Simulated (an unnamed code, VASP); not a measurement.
# HfZrSe3S in two plane-wave programs, part 2 of 2

Aim: how closely do two programs agree when they are given the same cell, functional and k mesh? The structure shown is the end of the unnamed-code relaxation below.

VASP 6.6.1 and the unnamed code.

So far: The structure; the unnamed code: relaxation, PBE with D3(BJ); VASP: single point, PBE with D3(BJ).

### 3. VASP: single point, PBE with D3(BJ) (continued)

Level of this step: PBE with D3(BJ); plane waves and PAW (Zr_sv, Se, Hf_pv, S) (VASP).

Numbers of over 12 decimals in the logs are rounded to 6 here.

OUTCAR, selected parts (step 3):

```text
ion  position               nearest neighbor table
   1  0.000  0.000  0.428-   2 2.68   2 2.68   2 2.68   3 2.68   3 2.68   3 2.68
   2  0.333  0.667  0.463-   1 2.68   1 2.68   1 2.68
   3  0.667  0.333  0.393-   1 2.68   1 2.68   1 2.68
   4  0.333  0.667  0.540-   5 2.68   5 2.68   5 2.68
   5  0.000  0.000  0.575-   6 2.55   6 2.55   6 2.55   4 2.68   4 2.68   4 2.68
   6  0.667  0.333  0.605-   5 2.55   5 2.55   5 2.55

  LATTYP: Found a hexagonal cell.
 ALAT       =     3.7167519474
 C/A-ratio  =    12.2956819951

 Subroutine GETGRP returns: Found  6 space group operations
 (whereof  6 operations were pure point group operations)

The static configuration has the point symmetry C_3v.

 Found      7 irreducible k-points:

   k-points           NKPTS =      7   k-points in BZ     NKDIM =      7   number of bands    NBANDS=     29

   dimension x,y,z NGX =    24 NGY =   24 NGZ =  300
   dimension x,y,z NGXF=    48 NGYF=   48 NGZF=  600

   ENCUT  =  400.0 eV  29.40 Ry    5.42 a.u.   6.06  6.06 74.53*2*pi/ulx,y,z

   NELECT =      46.0000    total number of electrons

 k-points in reciprocal lattice and weights: Automatic mesh
   0.00000000  0.00000000  0.00000000       0.028
   0.16666667  0.00000000  0.00000000       0.167
   0.33333333 -0.00000000  0.00000000       0.167
   0.50000000  0.00000000  0.00000000       0.083
   0.16666667  0.16666667  0.00000000       0.167
   0.33333333  0.16666667  0.00000000       0.333
   0.33333333  0.33333333  0.00000000       0.056

 dipolmoment           0.000000      0.000000     -0.007497 electrons x Angstroem

 average (electrostatic) potential at core
       1 -87.2452       2 -60.5354       3 -60.4727       4 -60.6090       5 -46.2666
       6 -94.1880

 E-fermi :  -2.7312

 k-point     1 :       0.0000    0.0000    0.0000
  band No.  band energies     occupation
    ...
     19      -3.8270      2.00000
     20      -3.3520      2.00000
     21      -3.3520      2.00000
     22      -2.8329      1.98770
     23      -2.8329      1.98770
     24      -1.7673      0.00000
     25      -1.7673      0.00000
     26      -1.6880      0.00000
     27      -1.6880      0.00000
     28      -1.3427      0.00000
    ...

 k-point     2 :       0.1667    0.0000    0.0000
  band No.  band energies     occupation
    ...
     19      -4.5401      2.00000
     20      -4.2609      2.00000
     21      -3.9582      2.00000
     22      -3.5382      2.00000
     23      -3.4835      2.00000
     24      -1.8843      0.00000
     25      -1.7908      0.00000
     26      -0.9909      0.00000
     27      -0.9241      0.00000
     28      -0.8194      0.00000
    ...

 k-point     3 :       0.3333   -0.0000    0.0000
  band No.  band energies     occupation
    ...
     19      -5.2574      2.00000
     20      -4.6162      2.00000
     21      -4.4281      2.00000
     22      -4.0104      2.00000
     23      -3.9293      2.00000
     24      -2.4197      0.00000
     25      -2.2196      0.00000
     26      -0.3684      0.00000
     27      -0.2125      0.00000
     28      -0.1444      0.00000
    ...

 Edisp (eV)   -1.78713

  Total      -0.22661    -0.22661    -0.17295     0.00000     0.00000     0.00000
  in kB      -0.66408    -0.66408    -0.50682     0.00000     0.00000     0.00000
  external pressure =       -0.61 kB  Pullay stress =        0.00 kB

  energy-cutoff  :      400.00
  volume of cell :      546.73
      direct lattice vectors                 reciprocal lattice vectors
     3.716751947  0.000000000  0.000000000     0.269052122  0.155337315  0.000000000
    -1.858375974  3.218801606  0.000000000     0.000000000  0.310674631  0.000000000
     0.000000000  0.000000000 45.700000000     0.000000000  0.000000000  0.021881838

 POSITION                                       TOTAL-FORCE (eV/Angst)
 -----------------------------------------------------------------------------------
      0.00000      0.00000     19.57055        -0.000000      0.000000      0.001964
     -0.00000      2.14587     21.17383         0.000000      0.000000      0.016055
      1.85838      1.07293     17.95992         0.000000     -0.000000     -0.017523
     -0.00000      2.14587     24.67697        -0.000000      0.000000      0.047359
      0.00000      0.00000     26.28829        -0.000000      0.000000      0.010534
      1.85838      1.07293     27.67044        -0.000000      0.000000     -0.058389
 -----------------------------------------------------------------------------------
    total drift:                                0.000000     -0.000000     -0.000674

  FREE ENERGIE OF THE ION-ELECTRON SYSTEM (eV)
  ---------------------------------------------------
  free  energy   TOTEN  =       -43.2237325885 eV

  energy  without entropy=      -43.2235605887  energy(sigma->0) =      -43.22364659

 vacuum level on the upper side and lower side of the slab         2.505         2.619

 total charge
# of ion       s       p       d       tot
------------------------------------------
    1        2.170   6.013   1.475   9.659
    2        1.464   2.409   0.029   3.903
    3        1.463   2.407   0.028   3.898
    4        1.462   2.414   0.030   3.905
    5        0.306   6.486   1.412   8.204
    6        1.338   2.430   0.000   3.768
--------------------------------------------------
tot          8.204  22.159   2.975  33.338

[... 3 further parts left out ...]
```

### 4. Comparison

Known differences besides the potentials themselves: the unnamed code cuts the interaction across the vacuum, VASP repeats the sheet with a dipole correction (LDIPOL); the data sets hold 92 valence electrons in the unnamed code (on its PAW soft_1 files) and 46 in VASP; the cutoff is 420 eV in the unnamed code and 400 eV in VASP. Total energies have different zeros and are not compared.

Compared:

```
              quantity  unnamed  VASP  difference
gap on the k mesh (eV)   0.213  0.212      +0.002
```

The largest component of a force difference here is 57 meV/Å. A gap on the mesh is an upper bound, since the band edges may lie between its points; neither run holds spin-orbit coupling, which can move the band edges of a compound of Hf. Where the cell holds vacuum, a pressure given here is an average over it and none of the material.

### 5. What came out

* r.m.s. force difference (single point, PBE with D3(BJ)): 19 meV/Å

In words: The r.m.s. force difference is 19 meV/Å (single point, PBE with D3(BJ)), beyond the 12 meV/Å picked in this series as the mark of a large difference. The data sets hold unlike numbers of valence electrons (92 in the unnamed code and 46 in VASP), so part of the differences may come from the potentials. What causes the difference of the single point, PBE with D3(BJ) pair stays open here. Such differences can come from data sets, numerical settings and the points named under the comparisons, not from the functional's error against experiment.

Wall times of the underlying runs (HfZrSe3S, 6 atoms, k-mesh 6×6×1), on shared hosts:

| program | run | level | cutoff | hardware | wall time |
| --- | --- | --- | --- | --- | --- |
| VASP | SCF | PBE+D3(BJ) | 400 eV | 2 MPI ranks of Intel Xeon Platinum 8375C at 2.90GHz (Ice Lake) | not given |
| unnamed code | cell relaxation | PBE-D3(BJ) | 420 eV | 4 threads of Arm Neoverse V2 | 45 s |

[Lines on the potential files, build, host, timing and source positions are cut from VASP's logs without a mark.]

[Logs are printed without paths, hosts, clocks, repeated set-up lines and the standing remarks that a program may print on its own settings, such as how far it seeks lower states.]

[Hosts, paths, dates, database ids (printed as entryN), source tags and the programs' standing remarks are cut or masked in the printed files.]

[VASP runs that did not converge can be left out without a line of their own.]
